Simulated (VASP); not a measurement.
A convergence study with VASP on InAs (zinc blende): a few settings are varied, all else stays as given below, so the limit is that of these other settings. The cell's lengths are 1 % over those of the tabulated start and one atom is moved, so it is off equilibrium.

```
InAs
1.0
    0.00000     3.06030     3.06030
    3.06030     0.00000     3.06030
    3.06030     3.06030     0.00000
In As
1 1
Direct
  0.00000   0.00000   0.00000
  0.24010   0.25990   0.25990
```

Calculation: PBEsol GGA, VASP's PBE PAW potentials (set 64) (plane waves; VASP). The last row used: 900 eV cut-off, 6×6×6 Γ-centred mesh, Gaussian smearing of 0.050 eV, potentials In_d As_d.

Unless said otherwise, spin-orbit coupling is left out, though it shifts the bands of the heavy elements here. Gaps are read on the run's mesh, which can miss a band edge. Energies of different potentials or hybrids have different zeros.

```tsv
setting	E (eV/atom)	pressure (GPa)	gap on the mesh (eV)	plane waves
ENCUT = 300, POTCAR In_d As	___	___	0.102	692
ENCUT = 400, POTCAR In_d As	-4.2285	-0.69	0.102	1056
ENCUT = 520, POTCAR In_d As	-4.2287	-0.66	0.102	1572
ENCUT = 700, POTCAR In_d As	-4.2289	-0.63	0.102	2450
ENCUT = 900, POTCAR In_d As	-4.2288	-0.63	0.102	3545
ENCUT = 300, POTCAR In As	-4.2052	0.20	0.106	692
ENCUT = 400, POTCAR In As	-4.2053	0.19	0.106	1056
ENCUT = 520, POTCAR In As	-4.2055	0.20	0.106	1572
ENCUT = 700, POTCAR In As	-4.2055	0.20	0.106	2450
ENCUT = 900, POTCAR In As	-4.2055	0.21	0.106	3545
ENCUT = 300, POTCAR In_d As_d	-4.2358	-1.00	0.102	692
ENCUT = 400, POTCAR In_d As_d	___	___	0.102	1056
ENCUT = 520, POTCAR In_d As_d	-4.2371	-0.74	0.102	1572
ENCUT = 700, POTCAR In_d As_d	-4.2375	-0.71	0.102	2450
ENCUT = 900, POTCAR In_d As_d	-4.2375	-0.71	0.102	3545
```

**Question.** What belongs in the gaps?

**Answer.** 
- ENCUT = 300, POTCAR In_d As, E (eV/atom): -4.2278
- ENCUT = 300, POTCAR In_d As, pressure (GPa): -0.89
- ENCUT = 400, POTCAR In_d As_d, E (eV/atom): -4.2368
- ENCUT = 400, POTCAR In_d As_d, pressure (GPa): -0.85

Left out are rungs that failed or repeat a setting and relaxations that didn't move; long series are thinned to 24 rows.

The compound is InAs in the zinc blende structure. The cell was not relaxed at this level, it is distorted from the ideal structure.
